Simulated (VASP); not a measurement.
Output of a VASP run:

### OSZICAR
```
...
DAV:   1    -0.130339731753E+02    0.41538E-01   -0.37927E+01   480   0.188E+01    0.937E-01
DAV:   2    -0.131145350994E+02   -0.80562E-01   -0.95444E-01   560   0.326E+00    0.361E-01
DAV:   3    -0.131189605077E+02   -0.44254E-02   -0.67640E-02   784   0.720E-01    0.160E-01
DAV:   4    -0.131189122908E+02    0.48217E-04   -0.25493E-03   632   0.139E-01    0.818E-02
DAV:   5    -0.131189430740E+02   -0.30783E-04   -0.90469E-04   656   0.734E-02    0.319E-02
DAV:   6    -0.131189580107E+02   -0.14937E-04   -0.14803E-04   560   0.301E-02    0.163E-02
DAV:   7    -0.131189627049E+02   -0.46942E-05   -0.83804E-05   584   0.256E-02
   4 F= -.13118963E+02 E0= -.13122699E+02  d E =-.873209E-01
       N       E                     dE             d eps       ncg     rms          rms(c)
DAV:   1    -0.127135089896E+02    0.40545E+00   -0.15193E+02   480   0.380E+01    0.191E+00
DAV:   2    -0.131146442110E+02   -0.40114E+00   -0.46550E+00   560   0.712E+00    0.767E-01
DAV:   3    -0.131351923576E+02   -0.20548E-01   -0.30984E-01   776   0.160E+00    0.385E-01
DAV:   4    -0.131337907260E+02    0.14016E-02   -0.11460E-02   616   0.323E-01    0.206E-01
DAV:   5    -0.131336549062E+02    0.13582E-03   -0.58160E-03   640   0.199E-01    0.768E-02
DAV:   6    -0.131337464709E+02   -0.91565E-04   -0.10593E-03   592   0.762E-02    0.485E-02
DAV:   7    -0.131337414678E+02    0.50030E-05   -0.52727E-04   608   0.718E-02    0.119E-02
DAV:   8    -0.131337466844E+02   -0.52165E-05   -0.44573E-05   456   0.190E-02
   5 F= -.13133747E+02 E0= -.13137153E+02  d E =-.102105E+00
       N       E                     dE             d eps       ncg     rms          rms(c)
DAV:   1    -0.131036228745E+02    0.30119E-01   -0.16388E+01   480   0.124E+01    0.617E-01
DAV:   2    -0.131366646926E+02   -0.33042E-01   -0.39441E-01   520   0.211E+00    0.235E-01
DAV:   3    -0.131387057503E+02   -0.20411E-02   -0.27938E-02   776   0.449E-01    0.973E-02
DAV:   4    -0.131387460803E+02   -0.40330E-04   -0.74472E-04   640   0.764E-02    0.478E-02
DAV:   5    -0.131387757274E+02   -0.29647E-04   -0.20479E-04   600   0.410E-02    0.149E-02
DAV:   6    -0.131387785565E+02   -0.28291E-05   -0.31277E-05   424   0.152E-02
   6 F= -.13138779E+02 E0= -.13142537E+02  d E =-.107137E+00
       N       E                     dE             d eps       ncg     rms          rms(c)
DAV:   1    -0.131390312849E+02   -0.25556E-03   -0.99645E-01   480   0.335E+00    0.155E-01
DAV:   2    -0.131408752823E+02   -0.18440E-02   -0.23257E-02   496   0.564E-01    0.541E-02
DAV:   3    -0.131410250109E+02   -0.14973E-03   -0.18154E-03   800   0.111E-01    0.249E-02
DAV:   4    -0.131410228064E+02    0.22045E-05   -0.74574E-05   456   0.252E-02
   7 F= -.13141023E+02 E0= -.13144840E+02  d E =-.224425E-02
       N       E                     dE             d eps       ncg     rms          rms(c)
DAV:   1    -0.131260422244E+02    0.14983E-01   -0.89710E+00   480   0.100E+01    0.467E-01
DAV:   2    -0.131427655981E+02   -0.16723E-01   -0.21268E-01   488   0.171E+00    0.166E-01
DAV:   3    -0.131441969138E+02   -0.14313E-02   -0.16864E-02   792   0.342E-01    0.786E-02
DAV:   4    -0.131441996670E+02   -0.27531E-05   -0.67011E-04   616   0.740E-02    0.393E-02
DAV:   5    -0.131442108271E+02   -0.11160E-04   -0.28997E-04   536   0.364E-02    0.167E-02
DAV:   6    -0.131442181277E+02   -0.73005E-05   -0.57994E-05   440   0.199E-02
   8 F= -.13144218E+02 E0= -.13147927E+02  d E =-.543957E-02
```

File OUTCAR:
```
------------------------ aborting loop because EDIFF is reached ----------------------------------------
  FORCE on cell =-STRESS in cart. coord.  units (eV):
  Direction    XX          YY          ZZ          XY          YZ          ZX
  --------------------------------------------------------------------------------------
  Total       -0.5934744     -0.5934743     -0.0764254      0.0000000     -0.0000000     -0.0000000
  in kB       -0.8156692     -0.8156692     -0.1050388      0.0000000     -0.0000000     -0.0000000
  external PRESSURE =      -0.5787924 kB  Pullay stress =       0.0000000 kB
  volume of cell :     1165.73
      direct lattice vectors                 reciprocal lattice vectors
     7.109494035  0.000000000  0.000000000     0.140656986  0.081208351  0.000000000
    -3.554747018  6.157002260  0.000000000     0.000000000  0.162416702  0.000000000
     0.000000000  0.000000000 26.631183665     0.000000000  0.000000000  0.037549964
 POSITION                                       TOTAL-FORCE (eV/Angst)
 -----------------------------------------------------------------------------------
      3.55475      2.05233      8.20224         0.000000     -0.000000      0.004200
     -0.00000      4.10467      9.94927         0.000000     -0.000000     -0.004387
      0.00000      0.00000     10.98029         0.000000      0.000000      0.014788
      3.55475      2.05233     12.45996         0.000000      0.000000     -0.008479
     -0.00000      4.10467     14.17122         0.000000     -0.000000      0.008479
     -3.55475      6.15700     15.65089         0.000000      0.000000     -0.014788
      3.55475      2.05233     16.68192        -0.000000      0.000000      0.004387
     -0.00000      4.10467     18.42894        -0.000000      0.000000     -0.004200
 -----------------------------------------------------------------------------------
    total drift:                                0.000000     -0.000000      0.000000
  FREE ENERGIE OF THE ION-ELECTRON SYSTEM (eV)
  ---------------------------------------------------
  free  energy   TOTEN  =       -13.1442181277 eV

  energy  without entropy=      -13.1553441366  energy(sigma->0) =      -13.14792680

 reached required accuracy - stopping structural energy minimisation
```
(Selected blocks of OUTCAR.)

POSCAR:
```
Ba(111) slab
1
    7.1094940353     0.0000000000    -0.0000000000
   -3.5547470177     6.1570022600    -0.0000000000
    0.0000000000    -0.0000000000    26.6311836648
Ba
8
Direct
  0.6666670000   0.3333330000   0.3092740000
  0.3333330000   0.6666670000   0.3637670000
  0.0000000000   0.0000000000   0.4182600000
  0.6666670000   0.3333330000   0.4727530000
  0.3333330000   0.6666670000   0.5272470000
  0.0000000000   0.0000000000   0.5817400000
  0.6666670000   0.3333330000   0.6362330000
  0.3333330000   0.6666670000   0.6907260000
```

Task: Reconstruct the remaining input files.

Result: One answer among several that fit: the input of the run itself, PBE GGA, plane waves, VASP's PBE PAW potentials (set 64).

INCAR:
```
# general
SYSTEM  = Ba(111) slab
PREC    = Normal
ENCUT   = 400   # plane-wave cut-off (eV)
LREAL   = .FALSE.
LASPH   = .TRUE.   # aspherical one-centre terms

# electronic loop
EDIFF   = 1E-5   # SCF stop (eV)
NELM    = 100
NELMIN  = 4
ALGO    = Normal   # blocked Davidson
LMAXMIX = 4   # l cut-off of mixed one-centre charges

# smearing
ISMEAR  = 1
SIGMA   = 0.1   # width (eV)

# functional
GGA     = PE

# ions
IBRION  = 2   # conjugate gradients
NSW     = 50   # most ionic steps
ISIF    = 2
EDIFFG  = -0.03   # ionic stop

# output
LWAVE   = .TRUE.
LCHARG  = .FALSE.

# other
LDIPOL  = .TRUE.
IDIPOL  = 3
DIPOL   = 0.5 0.5 0.5
```

**KPOINTS**
```
Automatic
0
G
 5 5 1
```

POTCAR, in this order: Ba_sv (PBE.64 set). Program: vasp_std.

The cell is a thin slab with vacuum, built from Ba (bcc): (111) face.
